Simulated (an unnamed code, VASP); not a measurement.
LuBe in VASP and in the unnamed code

```xyz
2
Lattice="3.1404 0.0000 0.0000 0.0000 3.1404 0.0000 0.0000 0.0000 3.1404" Properties=species:S:1:pos:R:3 pbc="T T T"
Lu    0.0000    0.0000    0.0000
Be    1.5702    1.5702    1.5702
```

Change from the starting cell: species swapped into the MgNi type (Pm-3m, No. 221).

Alike in both runs: task single point; functional PBE; k mesh 6 × 6 × 6; occupations gaussian, width 0.1 eV; no spin polarisation.

```csv
,VASP,unnamed code
version,VASP 6.6.1,unnamed code
potentials or method,"VASP PAW PBE potentials, release 64 (Lu, Be)","scalar-relativistic, plane waves, PAW"
plane-wave cutoff (eV),520,420
valence electrons in the cell,27,27
```

The unnamed code gave:

| Quantity | Value |
| --- | --- |
| gap on the k mesh at the Fermi level (eV) | none |
| pressure (GPa) | 15.3 |

Estimate VASP's values.

gap on the k mesh at the Fermi level (eV): none; pressure (GPa): 15.8.

A gap of «none» marks a metal or a gap that the smearing closes.

Caveats: so large a pressure means that the cell lies far from this level's equilibrium, or that cutoff or potentials fall short (VASP). The runs have no spin-orbit coupling, so splittings on Lu are missing.

How long it took:

|  | VASP | unnamed code |
| --- | --- | --- |
| wall time | not given | 0.65 s |
| run on | 1 core | 1 thread |
| processor | Intel Xeon Platinum 8488C (Sapphire Rapids) | Intel Xeon 6975P-C (Granite Rapids) |
| launch command | `mpirun -np 1 vasp_std > vasp.out` | `dft run input.yaml --threads 1 --pin off --max-ram 2048MiB --backend cpu --events-out ev --progress --plain --runs-dir out` |

Each run was timed once on a shared host, so it is rough. A time includes anything else that the run computed. The unnamed code was a development build.
